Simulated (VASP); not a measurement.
VASP runs on WC (wc) share one base input (PBE GGA, plane waves, VASP's PBE PAW potentials (set 64)) and change the settings named in each case.

### KPOINTS
```
Automatic mesh
0
Gamma
13 13 12
0 0 0
```

### INCAR
```
SYSTEM=WC
PREC=Accurate; ENCUT=520; LREAL=.FALSE.
LASPH=.TRUE.
EDIFF=1E-6; NELM=100; ALGO=Normal
LMAXMIX=6
ISMEAR=1; SIGMA=0.1
GGA=PE
ISIF=2
LWAVE=.FALSE.; LCHARG=.FALSE.
```

POSCAR:
```
WC
2.9231270
  0.5040041025  -0.8637014403   0.0000000000
  0.5040041025   0.8637014403   0.0000000000
  0.0000000000   0.0000000000   0.9576559623
W C
1 1
direct
  0.0000000000   0.0000000000   0.0000000000
  0.3501850000   0.6835190000   0.5000000000
```

POTCAR, in this order: W_sv C (PBE.64 set). Program: vasp_std.

```json
[
 {"change": "base run", "pressure (GPa)": "6.68", "electronic steps": "13"},
 {"change": "EDIFF = 1E-2", "pressure (GPa)": "8.08", "electronic steps": "9"},
 {"change": "EDIFF = 1E-3", "pressure (GPa)": "6.54", "electronic steps": "10"},
 {"change": "EDIFF = 1E-4", "pressure (GPa)": "6.51", "electronic steps": "10"},
 {"change": "EDIFF = 1E-5", "pressure (GPa)": "6.51", "electronic steps": "11"},
 {"change": "EDIFF = 1E-8", "pressure (GPa)": "6.69", "electronic steps": "15"}
]
```

At EDIFF = 1E-2 the cycle stops before the density has settled, and the pressure reads 8.08 GPa against 6.69 GPa at 1E-8. The size and sign of such a leftover depend on where the cycle happens to stop, so pressures need a tight EDIFF.

Unless said otherwise, spin-orbit coupling is left out, though it shifts the bands of the heavy elements here.

Left out are runs that ran out of time, are held back, or changed the cell or the kind of run, fixed moments of cells without a moment, rows past the twelfth, gaps on odd meshes, pressures of charged cells and columns that move by less than the noise.

The compound is WC in the wc structure. The cell was not relaxed at this level, it is distorted from the ideal structure.
